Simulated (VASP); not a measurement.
Calculation: PBE GGA, VASP's PBE PAW potentials (set 64) (plane waves; VASP).

VASP input:

KPOINTS:
```
Automatic mesh
0
Gamma
8 8 8
0 0 0
```

**POSCAR**
```
Be2C
1
    0.0000000000     2.1321780954     2.1321780954
    2.1321780954    -0.0000000000     2.1321780954
    2.1321780954     2.1321780954     0.0000000000
Be C
2 1
Direct
  0.2500000000   0.2500000000   0.2500000000
  0.7500000000   0.7500000000   0.7500000000
  0.0000000000   0.0000000000   0.0000000000
```

**INCAR**
```
PSTRESS=100
ENCUT=600
LREAL=.False.   # projection in real space or not
SIGMA=0.05
EDIFF=1E-7
SYSTEM=Be2C
NELM=100   # most electronic steps
LCHARG=.False.
PREC=Accurate
IBRION=2   # conjugate gradients
ISIF=3
ALGO=Normal   # blocked Davidson
GGA=PE
EDIFFG=-0.01   # ionic stop
LWAVE=.False.
NSW=40
LASPH=.True.
ISMEAR=0   # Gaussian
```

POTCAR, in this order: Be C (PBE.64 set). Program: vasp_std.

Question: Estimate the energy per atom (σ→0) and band gap (on the k-mesh).

Answer: 
The energy per atom (σ→0) is -5.809 eV/atom and the band gap (on the k-mesh) is 1.18 eV.

OSZICAR:
```
...
DAV:   6    -0.175039282774E+02    0.10838E+01   -0.40974E+00   520   0.116E+01    0.224E+00
DAV:   7    -0.174377685163E+02    0.66160E-01   -0.17819E-01   640   0.344E+00    0.129E+00
DAV:   8    -0.174279204455E+02    0.98481E-02   -0.10686E-02   472   0.161E+00    0.138E-01
DAV:   9    -0.174279618671E+02   -0.41422E-04   -0.64825E-05   760   0.775E-02    0.109E-01
DAV:  10    -0.174280021239E+02   -0.40257E-04   -0.11026E-04   520   0.997E-02    0.107E-02
DAV:  11    -0.174279989260E+02    0.31979E-05   -0.28033E-05   536   0.306E-02    0.243E-03
DAV:  12    -0.174279988356E+02    0.90360E-07   -0.84027E-07   552   0.871E-03
   1 F= -.16217986E+02 E0= -.16217986E+02  d E =-.162180E+02
```

The compound is Be2C in the antifluorite structure. It was relaxed first under an external pressure of 10 GPa.
